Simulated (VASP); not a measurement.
Output of a VASP run:

**OUTCAR**
```
 ion  position               nearest neighbor table
   1  0.000  0.000  0.000-   3 2.03   6 2.03   5 2.05   4 2.05   4 2.05   5 2.05
   2  0.500  0.500  0.500-   4 2.03   5 2.03   3 2.05   6 2.05   3 2.05   6 2.05
   3  0.303  0.303  0.000-   1 2.03   2 2.05   2 2.05
   4  0.803  0.197  0.500-   2 2.03   1 2.05   1 2.05
   5  0.197  0.803  0.500-   2 2.03   1 2.05   1 2.05
   6  0.697  0.697  0.000-   1 2.03   2 2.05   2 2.05
  LATTYP: Found a simple tetragonal cell.
 ALAT       =     4.7240796781
 C/A-ratio  =     0.6635452685
 Subroutine PRICEL returns:
 Original cell was already a primitive cell.
 Subroutine GETGRP returns: Found 16 space group operations
The static configuration has the point symmetry D_2h.
 The point group associated with its full space group is D_4h.
The dynamic configuration has the point symmetry D_2h.
 Subroutine INISYM returns: Found 16 space group operations
 Subroutine IBZKPT returns following result:
 Found     24 irreducible k-points:

 Following reciprocal coordinates:
            Coordinates               Weight
  0.000000  0.000000  0.000000      1.000000
  0.200000  0.000000  0.000000      4.000000
  0.400000  0.000000  0.000000      4.000000
  0.200000  0.200000  0.000000      4.000000
  0.400000  0.200000  0.000000      8.000000
  0.400000  0.400000  0.000000      4.000000
  0.000000  0.000000  0.142857      2.000000
  0.200000  0.000000  0.142857      8.000000
  0.400000  0.000000  0.142857      8.000000
  0.200000  0.200000  0.142857      8.000000
  0.400000  0.200000  0.142857     16.000000
  0.400000  0.400000  0.142857      8.000000
  0.000000  0.000000  0.285714      2.000000
  0.200000  0.000000  0.285714      8.000000
  0.400000  0.000000  0.285714      8.000000
  0.200000  0.200000  0.285714      8.000000
  0.400000  0.200000  0.285714     16.000000
  0.400000  0.400000  0.285714      8.000000
  0.000000  0.000000  0.428571      2.000000
  0.200000  0.000000  0.428571      8.000000
  0.400000  0.000000  0.428571      8.000000
  0.200000  0.200000  0.428571      8.000000
  0.400000  0.200000  0.428571     16.000000
  0.400000  0.400000  0.428571      8.000000
   k-points           NKPTS =     24   k-points in BZ     NKDIM =     24   number of bands    NBANDS=     31
   number of dos      NEDOS =    301   number of ions     NIONS =      6
   total plane-waves  NPLWV =  31104
   dimension x,y,z NGX =    36 NGY =   36 NGZ =   24
   dimension x,y,z NGXF=    72 NGYF=   72 NGZF=   48
   ions per type =               2   4
   PREC   = accura    normal or accurate (medium, high low for compatibility)
   ISTART =      0    job   : 0-new  1-cont  2-samecut
   ICHARG =      2    charge: 1-file 2-atom 10-const
   ISPIN  =      1    spin polarized calculation?
   LNONCOLLINEAR =      F non collinear calculations
   LSORBIT =      F    spin-orbit coupling
   INIWAV =      1    electr: 0-lowe 1-rand  2-diag
   ENCUT  =  520.0 eV  38.22 Ry    6.18 a.u.   8.78  8.78  5.83*2*pi/ulx,y,z
   NELM   =    100;   NELMIN=  2; NELMDL= -5     # of ELM steps
   EDIFF  = 0.1E-06   stopping-criterion for ELM
   LREAL  =      F    real-space projection
   NLSPLINE    = F    spline interpolate recip. space projectors
   LMAXMIX     =    4 max onsite mixed and CHGCAR
   VOSKOWN=      0    Vosko Wilk Nusair interpolation
   EDIFFG = -.1E-01   stopping-criterion for IOM
   NSW    =     30    number of steps for IOM
   NBLOCK =      1;   KBLOCK =     30    inner block; outer block
   IBRION =      2    ionic relax: 0-MD 1-quasi-New 2-CG
   NFREE  =      1    steps in history (QN), initial steepest desc. (CG)
   ISIF   =      4    stress and relaxation
   ISYM   =      2    0-nonsym 1-usesym 2-fastsym
   TEIN   =    0.0    initial temperature
   TEBEG  =    0.0;   TEEND  =   0.0 temperature during run
   SMASS  =  -3.00    Nose mass-parameter (am)
   PSTRESS=    0.0 pullay stress
   NELECT =      52.0000    total number of electrons
   EFERMI =   0.00;   METHOD = LEGACY
   ISMEAR =     0;   SIGMA  =   0.05  broadening in eV -4-tet -1-fermi 0-gaus
...
```

**OSZICAR**
```
       N       E                     dE             d eps       ncg     rms          rms(c)
DAV:   1     0.558857560131E+03    0.55886E+03   -0.26569E+04  1488   0.218E+03
DAV:   2     0.822646566646E+01   -0.55063E+03   -0.53023E+03  1690   0.523E+02
DAV:   3    -0.543872007096E+02   -0.62614E+02   -0.62248E+02  1761   0.191E+02
DAV:   4    -0.555182965812E+02   -0.11311E+01   -0.11301E+01  1733   0.276E+01
DAV:   5    -0.555272561035E+02   -0.89595E-02   -0.89589E-02  1747   0.240E+00    0.128E+01
DAV:   6    -0.414212216127E+02    0.14106E+02   -0.99624E+00  1863   0.629E+01    0.100E+01
DAV:   7    -0.423351665717E+02   -0.91394E+00   -0.20482E+01  1551   0.448E+01    0.770E+00
DAV:   8    -0.412156962584E+02    0.11195E+01   -0.13033E+01  2184   0.541E+01    0.372E+00
DAV:   9    -0.382288579871E+02    0.29868E+01   -0.56708E+00  2008   0.348E+01    0.139E+00
DAV:  10    -0.363638806011E+02    0.18650E+01   -0.83379E-01  1670   0.102E+01    0.443E-01
DAV:  11    -0.363642254366E+02   -0.34484E-03   -0.10240E-02  1656   0.915E-01    0.314E-01
DAV:  12    -0.363525653935E+02    0.11660E-01   -0.10896E-02  1989   0.302E+00    0.285E-01
DAV:  13    -0.363547859964E+02   -0.22206E-02   -0.30639E-03  2181   0.119E+00    0.207E-01
DAV:  14    -0.363527326827E+02    0.20533E-02   -0.58612E-03  1600   0.786E-01    0.437E-02
DAV:  15    -0.363532704006E+02   -0.53772E-03   -0.40642E-04  1622   0.285E-01    0.382E-02
DAV:  16    -0.363530671639E+02    0.20324E-03   -0.31951E-05  1707   0.582E-02    0.344E-02
DAV:  17    -0.363533816085E+02   -0.31444E-03   -0.59260E-05  1729   0.978E-02    0.204E-02
DAV:  18    -0.363533569569E+02    0.24652E-04   -0.19884E-05  1558   0.461E-02    0.174E-02
DAV:  19    -0.363534156799E+02   -0.58723E-04   -0.80663E-06  2022   0.492E-02    0.140E-02
DAV:  20    -0.363534926716E+02   -0.76992E-04   -0.69374E-06  1863   0.634E-02    0.757E-03
DAV:  21    -0.363535650232E+02   -0.72352E-04   -0.75195E-06  1811   0.394E-02    0.488E-03
DAV:  22    -0.363535608396E+02    0.41836E-05   -0.44087E-07  1451   0.139E-02    0.400E-03
DAV:  23    -0.363535593394E+02    0.15002E-05   -0.72200E-08   947   0.612E-03    0.355E-03
DAV:  24    -0.363535232550E+02    0.36084E-04   -0.13469E-06  1663   0.376E-02    0.534E-04
DAV:  25    -0.363535212552E+02    0.19998E-05   -0.19162E-07  1008   0.545E-03    0.401E-04
DAV:  26    -0.363535214391E+02   -0.18392E-06   -0.57067E-08   828   0.425E-03    0.228E-04
DAV:  27    -0.363535208967E+02    0.54247E-06   -0.11507E-08   814   0.936E-04    0.268E-04
DAV:  28    -0.363535220084E+02   -0.11117E-05   -0.68539E-09   828   0.269E-03    0.139E-04
DAV:  29    -0.363535206761E+02    0.13322E-05   -0.28916E-09   828   0.215E-03    0.171E-04
DAV:  30    -0.363535199462E+02    0.72990E-06   -0.38016E-09   793   0.102E-03    0.129E-04
DAV:  31    -0.363535203609E+02   -0.41465E-06   -0.55210E-10   828   0.260E-04    0.111E-04
DAV:  32    -0.363535202946E+02    0.66247E-07   -0.18345E-10   793   0.696E-04
   1 F= -.36353520E+02 E0= -.36353520E+02  d E =-.363535E+02
```

### OUTCAR
```
------------------------ aborting loop because EDIFF is reached ----------------------------------------
  FORCE on cell =-STRESS in cart. coord.  units (eV):
  Direction    XX          YY          ZZ          XY          YZ          ZX
  --------------------------------------------------------------------------------------
  Total       -0.0067585     -0.0067585     -0.0520290      0.0000000      0.0000000      0.0000000
  in kB       -0.1547881     -0.1547881     -1.1916090      0.0000000      0.0000000      0.0000000
  external PRESSURE =      -0.5003950 kB  Pullay stress =       0.0000000 kB
  volume of cell :       69.96
      direct lattice vectors                 reciprocal lattice vectors
     4.724079678  0.000000000  0.000000000     0.211681442  0.000000000  0.000000000
     0.000000000  4.724079678  0.000000000     0.000000000  0.211681442  0.000000000
     0.000000000  0.000000000  3.134640719     0.000000000  0.000000000  0.319015827
 POSITION                                       TOTAL-FORCE (eV/Angst)
 -----------------------------------------------------------------------------------
      0.00000      0.00000      0.00000         0.000000      0.000000      0.000000
      2.36204      2.36204      1.56732         0.000000      0.000000      0.000000
      1.43318      1.43318      0.00000        -0.000576     -0.000576      0.000000
      3.79522      0.92886      1.56732        -0.000576      0.000576     -0.000000
      0.92886      3.79522      1.56732         0.000576     -0.000576      0.000000
      3.29090      3.29090      0.00000         0.000576      0.000576     -0.000000
 -----------------------------------------------------------------------------------
    total drift:                                0.000000     -0.000000      0.000000
  FREE ENERGIE OF THE ION-ELECTRON SYSTEM (eV)
  ---------------------------------------------------
  free  energy   TOTEN  =       -36.3535202946 eV

  energy  without entropy=      -36.3535202946  energy(sigma->0) =      -36.35352029

 reached required accuracy - stopping structural energy minimisation
```
(Selected blocks of OUTCAR.)

### POSCAR
```
ZnF2
1
    4.7240796781     0.0000000000     0.0000000000
    0.0000000000     4.7240796781     0.0000000000
    0.0000000000     0.0000000000     3.1346407186
Zn F
2 4
Direct
  0.0000000000   0.0000000000   0.0000000000
  0.5000000000   0.5000000000   0.5000000000
  0.3033785002   0.3033785002   1.0000000000
  0.8033785002   0.1966214998   0.5000000000
  0.1966214998   0.8033785002   0.5000000000
  0.6966214998   0.6966214998   0.0000000000
```

Q: Reconstruct the remaining input files.

A: This is not unique; one that fits is the input of the run itself, MS2 meta-GGA, plane waves, VASP's PBE PAW potentials (set 64).

INCAR:
```
# general
SYSTEM =ZnF2
PREC   =Accurate
ENCUT  =520   # plane-wave cut-off (eV)
LREAL  =.FALSE.   # projection in real space or not
LASPH  =.TRUE.

# electronic loop
EDIFF  =1E-7
NELM   =100
ALGO   =Normal   # blocked Davidson
LMAXMIX=4   # l cut-off of mixed one-centre charges
LMIXTAU=.TRUE.

# smearing
ISMEAR =0
SIGMA  =0.05   # width (eV)

# functional
METAGGA=MS2

# ions
IBRION =2   # conjugate gradients
NSW    =30
ISIF   =4
EDIFFG =-0.01

# output
LWAVE  =.FALSE.
LCHARG =.FALSE.
```

File KPOINTS:
```
Automatic mesh
0
Gamma
5 5 7
0 0 0
```

POTCAR, in this order: Zn F (PBE.64 set). Program: vasp_std.

The compound is ZnF2 in the rutile structure. It was relaxed first.
